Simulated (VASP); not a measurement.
Given:

```yaml
crystal:
  lattice:
    - [3.55657, 0.00000, 0.00000]
    - [-1.77828, 3.08008, 0.00000]
    - [0.00000, 0.00000, 6.34763]
  atoms:
    - { symbol: Ti, position: [0.99281, 0.00049, 0.99713] }
    - { symbol: Se, position: [0.34565, 0.67220, 0.24700] }
    - { symbol: Se, position: [0.66154, 0.32731, 0.75587] }
```

The numbers are results of PBE GGA, VASP's PBE PAW potentials (set 64) (plane waves; VASP 6.6.1), not measurements. Numerical set-up: 300 eV cut-off, 7×7×3 Γ-centred mesh, Fermi-Dirac smearing of 0.10 eV, potentials Ti_sv Se.

**Question.** Estimate the energy per atom (σ→0).

**Answer.** 
```
Item                            Value
---------------------  --------------
energy per atom (σ→0)  -6.060 eV/atom
```

Total energies compare only between runs with the same potentials, cut-off and functional.

The structure comes from a computed database's TiSe2 entry; how it stands against other phases isn't given here. The cell was not relaxed at this level, atoms are displaced from their ideal sites.
